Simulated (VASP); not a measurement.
# EuN (Fm-3m) in VASP: notebook, part 2 of 2

VASP 6.6.1.

## Step 3: Single point, PBE+U, collinear spin, twin_end start

The input, INCAR:

```
ALGO     = Normal         # electronic algorithm
EDIFF    = 1E-6           # SCF threshold, eV
ENCUT    = 520            # plane-wave cutoff, eV
GGA      = PE             # functional
ISIF     = 2              # what is computed and relaxed
ISMEAR   = 0              # smearing method
ISPIN    = 2              # spin polarisation
LASPH    = True           # aspherical terms in the spheres
LCHARG   = False          # write CHGCAR
LDAU     = True           # DFT+U
LDAUJ    = 0 0          
LDAUL    = 3 -1           # shell
LDAUPRINT= 1            
LDAUTYPE = 2            
LDAUU    = 5 0            # U, eV
LMAXMIX  = 6              # l up to which the mixer works
LORBIT   = 11             # projections on sites
LREAL    = False          # projectors in reciprocal space
LWAVE    = False          # write WAVECAR
MAGMOM   = 6.68 -0.32     # initial moments
NBANDS   = 22             # bands
NELM     = 150            # most SCF steps
PREC     = Accurate       # precision mode
SIGMA    = 0.05           # smearing width, eV
```

The input, KPOINTS:

```
k-points
0
Gamma
  7 7 7
```

The input, POSCAR:

```
EuN
1.0
    0.0000000000      2.5069990500      2.5069990500
    2.5069990500      0.0000000000      2.5069990500
    2.5069990500      2.5069990500      0.0000000000
Eu N
1 1
Direct
    0.5000000000      0.5000000000      0.5000000000
    0.0000000000      0.0000000000      0.0000000000
```

Potentials or basis: VASP PAW PBE potentials, release 64 (Eu, N).

Launch:

```bash
$ cat potpaw_PBE.64/Eu/POTCAR potpaw_PBE.64/N/POTCAR > POTCAR
$ mpirun -np 1 vasp_std > vasp.out
```

OUTCAR:

```text
EDIFF = 1E-6
   ENCUT = 520
   GGA = PE
   ISIF = 2
   ISMEAR = 0
   ISPIN = 2
   LASPH = True
   LORBIT = 11
   LREAL = False
   NELM = 150
   PREC = Accurate

 ion  position               nearest neighbor table
   1  0.500  0.500  0.500-   2 2.51   2 2.51   2 2.51   2 2.51   2 2.51   2 2.51
   2  0.000  0.000  0.000-   1 2.51   1 2.51   1 2.51   1 2.51   1 2.51   1 2.51

  LATTYP: Found a face centered cubic cell.
 ALAT       =     5.0139981000

  Lattice vectors:

 A1 = (   0.0000000000,   2.5069990500,   2.5069990500)
 A2 = (   2.5069990500,   0.0000000000,   2.5069990500)
 A3 = (   2.5069990500,   2.5069990500,   0.0000000000)

Analysis of symmetry for initial positions (statically):
=====================================================================
 Subroutine PRICEL returns:
 Original cell was already a primitive cell.

 Routine SETGRP: Setting up the symmetry group for a
 face centered cubic supercell.

 Subroutine GETGRP returns: Found 48 space group operations
 (whereof 48 operations were pure point group operations)
 out of a pool of 48 trial point group operations.

The static configuration has the point symmetry O_h .

Analysis of symmetry for dynamics (positions and initial velocities):
=====================================================================
 Subroutine PRICEL returns:
 Original cell was already a primitive cell.

 Routine SETGRP: Setting up the symmetry group for a
 face centered cubic supercell.

 Subroutine GETGRP returns: Found 48 space group operations
 (whereof 48 operations were pure point group operations)
 out of a pool of 48 trial point group operations.

The dynamic configuration has the point symmetry O_h .

Analysis of structural, dynamic, and magnetic symmetry:
=====================================================================
 Subroutine PRICEL returns:
 Original cell was already a primitive cell.

 Routine SETGRP: Setting up the symmetry group for a
 face centered cubic supercell.

 Subroutine GETGRP returns: Found 48 space group operations
 (whereof 48 operations were pure point group operations)
 out of a pool of 48 trial point group operations.

The overall configuration has the point symmetry O_h .

 Subroutine INISYM returns: Found 48 space group operations
 (whereof 48 operations are pure point group operations),
 and found     1 'primitive' translations

[... 160 lines left out ...]
  o =  0.0028  v =  0.0000  0.0000  0.0000  0.0000  0.0000  0.0000  0.0000  0.0117  0.0000 -0.0151  0.0000 -0.7904  0.0005 -0.6123      0.0000  0.0000  0.0000  0.0000  0.0000  0.0000  0.0000  0.0000  0.0000  0.0000  0.0000  0.0000  0.0000  0.0000
  o =  0.0092  v =  0.0000  0.0000  0.0000  0.0000  0.0000  0.0000  0.0000  0.0009  0.0000  0.0007 -1.0000  0.0038 -0.0000 -0.0050      0.0000  0.0000  0.0000  0.0000  0.0000  0.0000  0.0000  0.0000  0.0000  0.0000  0.0000  0.0000  0.0000  0.0000
  o =  0.0092  v =  0.0000  0.0000  0.0000  0.0000  0.0000  0.0000  0.0000 -0.0021 -0.0000 -0.0017  0.0063  0.6124  0.0000 -0.7906      0.0000  0.0000  0.0000  0.0000  0.0000  0.0000  0.0000  0.0000  0.0000  0.0000  0.0000  0.0000  0.0000  0.0000
  o =  0.0092  v =  0.0000  0.0000  0.0000  0.0000  0.0000  0.0000  0.0000 -0.7906  0.0000 -0.6124 -0.0012 -0.0017  0.0000  0.0021      0.0000  0.0000  0.0000  0.0000  0.0000  0.0000  0.0000  0.0000  0.0000  0.0000  0.0000  0.0000  0.0000  0.0000
  o =  0.8453  v =  0.0044  0.0000  0.0034  0.1322 -0.6070  0.0000  0.7836  0.0000  0.0000  0.0000  0.0000  0.0000  0.0000  0.0000      0.0000  0.0000  0.0000  0.0000  0.0000  0.0000  0.0000  0.0000  0.0000  0.0000  0.0000  0.0000  0.0000  0.0000
  o =  0.8453  v =  0.7906  0.0000  0.6124  0.0023  0.0037 -0.0000 -0.0047  0.0000  0.0000  0.0000  0.0000  0.0000  0.0000  0.0000      0.0000  0.0000  0.0000  0.0000  0.0000  0.0000  0.0000  0.0000  0.0000  0.0000  0.0000  0.0000  0.0000  0.0000
  o =  0.8453  v =  0.0024 -0.0000  0.0019 -0.9912 -0.0810  0.0000  0.1045  0.0000  0.0000  0.0000  0.0000  0.0000  0.0000  0.0000      0.0000  0.0000  0.0000  0.0000  0.0000  0.0000  0.0000  0.0000  0.0000  0.0000  0.0000  0.0000  0.0000  0.0000
  o =  0.9718  v = -0.0008 -0.0000  0.0010  0.0000  0.5900 -0.6656  0.4570  0.0000  0.0000  0.0000  0.0000  0.0000  0.0000  0.0000      0.0000  0.0000  0.0000  0.0000  0.0000  0.0000  0.0000  0.0000  0.0000  0.0000  0.0000  0.0000  0.0000  0.0000
  o =  0.9718  v = -0.6124  0.0000  0.7906  0.0000 -0.0018 -0.0007 -0.0014  0.0000  0.0000  0.0000  0.0000  0.0000  0.0000  0.0000      0.0000  0.0000  0.0000  0.0000  0.0000  0.0000  0.0000  0.0000  0.0000  0.0000  0.0000  0.0000  0.0000  0.0000
  o =  0.9718  v =  0.0013  0.0000 -0.0016 -0.0000 -0.5262 -0.7463 -0.4076  0.0000  0.0000  0.0000  0.0000  0.0000  0.0000  0.0000      0.0000  0.0000  0.0000  0.0000  0.0000  0.0000  0.0000  0.0000  0.0000  0.0000  0.0000  0.0000  0.0000  0.0000
  o =  0.9742  v =  0.0000  1.0000 -0.0000  0.0000  0.0000  0.0000  0.0000  0.0000  0.0000  0.0000  0.0000  0.0000  0.0000  0.0000      0.0000  0.0000  0.0000  0.0000  0.0000  0.0000  0.0000  0.0000  0.0000  0.0000  0.0000  0.0000  0.0000  0.0000

 number of electron      22.0000002 magnetization       5.9998681

 Free energy of the ion-electron system (eV)
  ---------------------------------------------------
  ext. energy  EPLUGINS =         0.00000000
  ---------------------------------------------------
  free energy    TOTEN  =       -20.21426340 eV

  energy without entropy =      -20.21181540  energy(sigma->0) =      -20.21303940

 E-fermi :   3.1281     XC(G=0): -11.4062

 val. band max:        3.0214650230   @ k =  -0.4286   0.2857   0.0000
 cond. band min:       3.1379705512   @ k =  -0.4286   0.4286   0.0000
 fundamental gap:      0.1165055281
 Fermi energy:         3.1281496454

 spin component 1

 k-point     1 :       0.0000    0.0000    0.0000
  band No.  band energies     occupation
      1     -36.4396      1.00000
      2     -14.6581      1.00000
      3     -14.6581      1.00000
      4     -14.6581      1.00000
      5      -8.9282      1.00000
      6       1.7927      1.00000
[... 489 lines left out ...]
     21      15.7902      0.00000
     22      17.2819      0.00000
 Fermi energy:         3.1281496454

 spin component 2

 k-point     1 :       0.0000    0.0000    0.0000
  band No.  band energies     occupation
      1     -33.5604      1.00000
      2     -12.5270      1.00000
      3     -12.5270      1.00000
      4     -12.5270      1.00000
      5      -9.5012      1.00000
      6       2.9520      1.00000
[... 489 lines left out ...]
     21      16.5685      0.00000
     22      18.5023      0.00000

------------------------ aborting loop because EDIFF is reached ----------------------------------------

  FORCE on cell =-STRESS in cart. coord.  units (eV):
  Direction    XX          YY          ZZ          XY          YZ          ZX
  --------------------------------------------------------------------------------------
  -------------------------------------------------------------------------------------
  Total        1.6084301      1.6084301      1.6084301      0.0000000      0.0000000      0.0000000
  in kB       81.7749471     81.7749471     81.7749471      0.0000000      0.0000000      0.0000000
  external PRESSURE =      81.7749471 kB  Pullay stress =       0.0000000 kB

 VOLUME and BASIS-vectors are now :
 -----------------------------------------------------------------------------
  energy-cutoff  :      520.00
  volume of cell :       31.51
      direct lattice vectors                 reciprocal lattice vectors
     0.000000000  2.506999050  2.506999050    -0.199441639  0.199441639  0.199441639
     2.506999050  0.000000000  2.506999050     0.199441639 -0.199441639  0.199441639
     2.506999050  2.506999050  0.000000000     0.199441639  0.199441639 -0.199441639

 POSITION                                       TOTAL-FORCE (eV/Angst)
 -----------------------------------------------------------------------------------
      2.50700      2.50700      2.50700         0.000000     -0.000000      0.000000
      0.00000      0.00000      0.00000        -0.000000      0.000000     -0.000000
 -----------------------------------------------------------------------------------
    total drift:                                0.000000      0.000000      0.000000

  FREE ENERGIE OF THE ION-ELECTRON SYSTEM (eV)
  ---------------------------------------------------
  free  energy   TOTEN  =       -20.2142633959 eV

  energy  without entropy=      -20.2118154044  energy(sigma->0) =      -20.21303940

 total charge

# of ion       s       p       d       f       tot
--------------------------------------------------
    1        2.052   5.790   0.508   6.452  14.802
    2        1.266   2.351   0.000   0.000   3.618
--------------------------------------------------
tot          3.319   8.141   0.508   6.452  18.419

 magnetization (x)

# of ion       s       p       d       f       tot
--------------------------------------------------
    1       -0.010  -0.120   0.065   6.383   6.317
    2       -0.019  -0.395   0.000   0.000  -0.414
--------------------------------------------------
tot         -0.030  -0.515   0.065   6.383   5.903
```

Wall time 31 s (1 thread of Intel Xeon 6975P-C (Granite Rapids), shared host); peak memory 0.2 GiB.

Results:

```yaml
Free_energy: -20.2143 eV
Pressure: 8.2 GPa
Band_gap_on_the_k_mesh: none (metal or under the smearing width)
Net_moment: 6.00 μB per cell
Site_moments: Eu +6.32; N -0.41 μB
Valence_electrons_inside_the_program's_atomic_spheres: Eu 14.80; N 3.62
```

Eigenvalues of the final occupation matrices:
```tsv
site	spin	trace	eigenvalues
site 1 f	1	6.43	0.85 0.85 0.85 0.97 0.97 0.97 0.97
site 1 f	2	0.04	0.00 0.00 0.00 0.00 0.01 0.01 0.01
```

Caveat: spin-orbit coupling is left out, which moves the levels of the heavy elements; a cell with one magnetic atom can't hold antiferromagnetic order, which such compounds often take. The state reached can hang on the start; a lower one may exist.
